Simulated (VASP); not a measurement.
Output of a VASP run:

### OUTCAR
```
 ion  position               nearest neighbor table
   1  0.000  0.000  0.000-   3 2.76   4 2.76   3 2.76   4 2.76   3 2.76   4 2.76   2 2.85   2 2.85
  LATTYP: Found a hexagonal cell.
 ALAT       =     4.0913940000
 C/A-ratio  =     1.3934084569
 Subroutine PRICEL returns:
 Original cell was already a primitive cell.
 Subroutine GETGRP returns: Found 24 space group operations
The static configuration has the point symmetry D_3d.
 The point group associated with its full space group is D_6h.
The dynamic configuration has the point symmetry D_3d.
The overall configuration has the point symmetry D_3d.
 Subroutine INISYM returns: Found 24 space group operations
 Subroutine IBZKPT returns following result:
 Found     10 irreducible k-points:

 Following reciprocal coordinates:
            Coordinates               Weight
  0.000000  0.000000  0.000000      1.000000
  0.200000  0.000000  0.000000      6.000000
  0.400000  0.000000  0.000000      6.000000
  0.200000  0.200000  0.000000      6.000000
  0.400000  0.200000  0.000000      6.000000
  0.000000  0.000000  0.333333      2.000000
  0.200000  0.000000  0.333333     12.000000
  0.400000  0.000000  0.333333     12.000000
  0.200000  0.200000  0.333333     12.000000
  0.400000  0.200000  0.333333     12.000000
   k-points           NKPTS =     10   k-points in BZ     NKDIM =     10   number of bands    NBANDS=     26
   number of dos      NEDOS =    301   number of ions     NIONS =      4
   total plane-waves  NPLWV =  18432
   dimension x,y,z NGX =    24 NGY =   24 NGZ =   32
   dimension x,y,z NGXF=    48 NGYF=   48 NGZF=   64
   ions per type =               2   2
   PREC   = accura    normal or accurate (medium, high low for compatibility)
   ISTART =      0    job   : 0-new  1-cont  2-samecut
   ICHARG =      2    charge: 1-file 2-atom 10-const
   ISPIN  =      2    spin polarized calculation?
   LNONCOLLINEAR =      F non collinear calculations
   LSORBIT =      F    spin-orbit coupling
   INIWAV =      1    electr: 0-lowe 1-rand  2-diag
   ENCUT  =  300.0 eV  22.05 Ry    4.70 a.u.   5.78  5.78  8.05*2*pi/ulx,y,z
   NELM   =    100;   NELMIN=  2; NELMDL= -5     # of ELM steps
   EDIFF  = 0.1E-05   stopping-criterion for ELM
   LREAL  =      F    real-space projection
   NLSPLINE    = F    spline interpolate recip. space projectors
   LMAXMIX     =    4 max onsite mixed and CHGCAR
   VOSKOWN=      0    Vosko Wilk Nusair interpolation
   EDIFFG = 0.1E-04   stopping-criterion for IOM
   NSW    =      0    number of steps for IOM
   NBLOCK =      1;   KBLOCK =      1    inner block; outer block
   IBRION =     -1    ionic relax: 0-MD 1-quasi-New 2-CG
   NFREE  =      0    steps in history (QN), initial steepest desc. (CG)
   ISIF   =      2    stress and relaxation
   ISYM   =      2    0-nonsym 1-usesym 2-fastsym
   TEIN   =    0.0    initial temperature
   TEBEG  =    0.0;   TEEND  =   0.0 temperature during run
   SMASS  =  -3.00    Nose mass-parameter (am)
   PSTRESS=    0.0 pullay stress
   NELECT =      36.0000    total number of electrons
   EFERMI =   0.00;   METHOD = LEGACY
   ISMEAR =    -1;   SIGMA  =   0.10  broadening in eV -4-tet -1-fermi 0-gaus
   IALGO  =     38    algorithm
   LDIAG  =      T    sub-space diagonalisation (order eigenvalues)
   IMIX   =      4    mixing-type and parameters
     AMIX     =   0.40;   BMIX     =  1.00
     AMIX_MAG =   1.60;   BMIX_MAG =  1.00
     AMIN     =   0.10
   GGA     = PE    functional components
   VOSKOWN =     0    Vosko Wilk Nusair interpolation
   LHFCALC =     F    Hartree Fock is set to
   LHFONE  =     F    Hartree Fock one center treatment
   AEXX    =    0.0000 exact exchange contribution
   IVDW    =     0    specifies the selected vdW correction
   LEPSILON=     F    determine dielectric tensor
   LRPA    =     F    only Hartree local field effects (RPA)
  energy-cutoff  :      300.00
  volume of cell :       82.65
      direct lattice vectors                 reciprocal lattice vectors
     4.091394000  0.000000000  0.000000000     0.244415473  0.141113305  0.000000000
...
```

**OSZICAR**
```
       N       E                     dE             d eps       ncg     rms          rms(c)
DAV:   1     0.235226891342E+03    0.23523E+03   -0.15011E+04  1200   0.963E+02
DAV:   2    -0.161597209331E+02   -0.25139E+03   -0.24180E+03  1094   0.310E+02
DAV:   3    -0.279135321112E+02   -0.11754E+02   -0.11520E+02  1224   0.768E+01
DAV:   4    -0.281142242132E+02   -0.20069E+00   -0.20036E+00  1150   0.100E+01
DAV:   5    -0.281182580636E+02   -0.40339E-02   -0.40336E-02  1212   0.157E+00    0.152E+01
DAV:   6    -0.291029023331E+02   -0.98464E+00   -0.28134E+01  1120   0.522E+01    0.189E+01
DAV:   7    -0.263363996502E+02    0.27665E+01   -0.11815E+01  1082   0.370E+01    0.585E+00
DAV:   8    -0.264212682354E+02   -0.84869E-01   -0.67776E-01  1108   0.465E+00    0.261E+00
DAV:   9    -0.264084442603E+02    0.12824E-01   -0.14396E-01  1116   0.306E+00    0.120E+00
DAV:  10    -0.264115416174E+02   -0.30974E-02   -0.12167E-02  1126   0.734E-01    0.637E-01
DAV:  11    -0.264121967219E+02   -0.65510E-03   -0.13665E-03  1172   0.276E-01    0.292E-01
DAV:  12    -0.264123355168E+02   -0.13879E-03   -0.73657E-04  1206   0.221E-01    0.112E-01
DAV:  13    -0.264123337155E+02    0.18012E-05   -0.13253E-04  1140   0.851E-02    0.544E-02
DAV:  14    -0.264123424661E+02   -0.87505E-05   -0.24593E-05  1098   0.351E-02    0.208E-02
DAV:  15    -0.264123421839E+02    0.28217E-06   -0.19141E-06   836   0.131E-02
   1 F= -.26412342E+02 E0= -.26372833E+02  d E =-.790176E-01  mag=     6.4715
```

File OUTCAR:
```
------------------------ aborting loop because EDIFF is reached ----------------------------------------
  FORCE on cell =-STRESS in cart. coord.  units (eV):
  Direction    XX          YY          ZZ          XY          YZ          ZX
  --------------------------------------------------------------------------------------
  Total       -0.5026530     -0.5026532     -1.1138174      0.0000000     -0.0000000      0.0000000
  in kB       -9.7444145     -9.7444192    -21.5924288      0.0000000     -0.0000000      0.0000000
  external PRESSURE =     -13.6937542 kB  Pullay stress =       0.0000000 kB
  volume of cell :       82.65
      direct lattice vectors                 reciprocal lattice vectors
     4.091394000  0.000000000  0.000000000     0.244415473  0.141113305  0.000000000
    -2.045697000  3.543252000  0.000000000     0.000000000  0.282226610  0.000000000
     0.000000000  0.000000000  5.700983000     0.000000000  0.000000000  0.175408346
 POSITION                                       TOTAL-FORCE (eV/Angst)
 -----------------------------------------------------------------------------------
      0.00000      0.00000      0.00000        -0.000000      0.000000     -0.000000
      0.00000      0.00000      2.85049        -0.000000      0.000000     -0.000000
      2.04570      1.18108      4.27574         0.000000     -0.000000      0.000000
     -0.00000      2.36217      1.42525        -0.000000      0.000000     -0.000000
 -----------------------------------------------------------------------------------
    total drift:                                0.000000     -0.000000      0.000000
  FREE ENERGIE OF THE ION-ELECTRON SYSTEM (eV)
  ---------------------------------------------------
  free  energy   TOTEN  =       -26.4123421839 eV

  energy  without entropy=      -26.3333246014  energy(sigma->0) =      -26.37283339

 total charge

# of ion       s       p       d       tot
------------------------------------------
    1        0.280   6.224   5.056  11.560
    2        0.280   6.224   5.056  11.560
    3        1.136   1.281   0.047   2.463
    4        1.136   1.281   0.047   2.463
--------------------------------------------------
tot          2.831  15.009  10.205  28.045

 magnetization (x)

# of ion       s       p       d       tot
------------------------------------------
    1        0.034   0.028   3.215   3.277
    2        0.034   0.028   3.215   3.277
    3        0.007  -0.136   0.006  -0.123
    4        0.007  -0.136   0.006  -0.123
--------------------------------------------------
tot          0.083  -0.216   6.442   6.308
```
(Selected blocks of OUTCAR.)

File POSCAR:
```
MnSb
1
    4.0913940000     0.0000000000     0.0000000000
   -2.0456970000     3.5432520000     0.0000000000
    0.0000000000     0.0000000000     5.7009830000
Mn Sb
2 2
Direct
  0.0000000000   0.0000000000   0.0000000000
  0.0000000000   0.0000000000   0.5000000000
  0.6666670000   0.3333330000   0.7500000000
  0.3333330000   0.6666670000   0.2500000000
```

Q: Write an INCAR and KPOINTS that could have produced this output.

A: One answer among several that fit: the input of the run itself, PBE GGA, plane waves, VASP's PBE PAW potentials (set 64).

**KPOINTS**
```
Automatic mesh
0
G
 5 5 3
0 0 0
```

### INCAR
```
# general
SYSTEM  = MnSb
PREC    = Accurate
ENCUT   = 300
LREAL   = .FALSE.
LASPH   = .TRUE.

# electronic loop
EDIFF   = 1E-6
NELM    = 100
ALGO    = Normal
LMAXMIX = 4

# smearing
ISMEAR  = -1
SIGMA   = 0.1

# functional
GGA     = PE

# spin
ISPIN   = 2

# ions
ISIF    = 2

# output
LWAVE   = .FALSE.
LCHARG  = .FALSE.
LORBIT  = 11
```

POTCAR, in this order: Mn_pv Sb (PBE.64 set). Program: vasp_std. The INCAR's line for the spin-polarised start is left out here.

At this cut-off the stress carries a Pulay error, which pulls relaxed volumes low. The run has a spin-polarised start. Other spin orders were not tried in this run.

The structure comes from a computed database's MnSb entry; how it stands against other phases isn't given here. The cell was not relaxed at this level. The k-mesh is coarse (spacing up to 0.37 per Å, 2π included), so the numbers may not be converged in it.
